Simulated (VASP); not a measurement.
Method: vdW-DF2, VASP's PBE PAW potentials (set 64) (plane waves; VASP 6.6.1).

VASP ran on this input.

**INCAR**
```
! general
SYSTEM   = MoSe2
PREC     = Accurate
ENCUT    = 520
LREAL    = F   ! projection in real space or not
LASPH    = T
ICHARG   = 11   ! fixed density

! electronic loop
EDIFF    = 1E-7   ! SCF stop (eV)
NELM     = 100   ! most electronic steps
ALGO     = Normal
LMAXMIX  = 4   ! l cut-off of mixed one-centre charges

! smearing
ISMEAR   = 0   ! Gaussian
SIGMA    = 0.05   ! width (eV)

! functional
GGA      = ML
LUSE_VDW = T
AGGAC    = 0.0
ZAB_VDW  = -1.8867

! output
LWAVE    = F
LCHARG   = F
LORBIT   = 11
```

### KPOINTS
```
k-points along high-symmetry lines
10
Line-mode
Reciprocal
  0.000000   0.000000   0.000000 ! GAMMA
 -0.000000   0.500000   0.000000 ! M

 -0.000000   0.500000   0.000000 ! M
 -0.333333   0.666667   0.000000 ! K

 -0.333333   0.666667   0.000000 ! K
  0.000000   0.000000   0.000000 ! GAMMA

  0.000000   0.000000   0.000000 ! GAMMA
  0.000000   0.000000   0.500000 ! A

  0.000000   0.000000   0.500000 ! A
 -0.000000   0.500000   0.500000 ! L

 -0.000000   0.500000   0.500000 ! L
 -0.333333   0.666667   0.500000 ! H

 -0.333333   0.666667   0.500000 ! H
  0.000000   0.000000   0.500000 ! A

 -0.000000   0.500000   0.500000 ! L
 -0.000000   0.500000   0.000000 ! M

 -0.333333   0.666667   0.500000 ! H
 -0.333333   0.666667   0.000000 ! K
```

POSCAR:
```
MoSe2
1.0
  1.7246002577  -2.9870957519   0.0000000000
  1.7246002577   2.9870957519   0.0000000000
  0.0000000000   0.0000000000  13.6592619420
Mo Se
2 4
Cartesian
  1.7246002577   0.9957005754   3.4148154855
  1.7246002577  -0.9957005754  10.2444464565
  1.7246002577   0.9957005754  11.9406245335
  1.7246002577  -0.9957005754   5.1109935625
  1.7246002577  -0.9957005754   1.7186374085
  1.7246002577   0.9957005754   8.5482683795
```

POTCAR, in this order: Mo_sv Se (PBE.64 set). Program: vasp_std. Read from the step before: CHGCAR.

Task: What will the output report for the number of irreducible k-points (NKPTS), largest plane-wave count, number of space-group operations, FFT grid (NGX, NGY, NGZ)?

Result: 
number of irreducible k-points (NKPTS): 90
largest plane-wave count: 3828
number of space-group operations: 24
FFT grid (NGX, NGY, NGZ): 28 × 28 × 108

The compound is MoSe2 in the 2H layered structure. It was relaxed first, which changed the volume by +16 %.
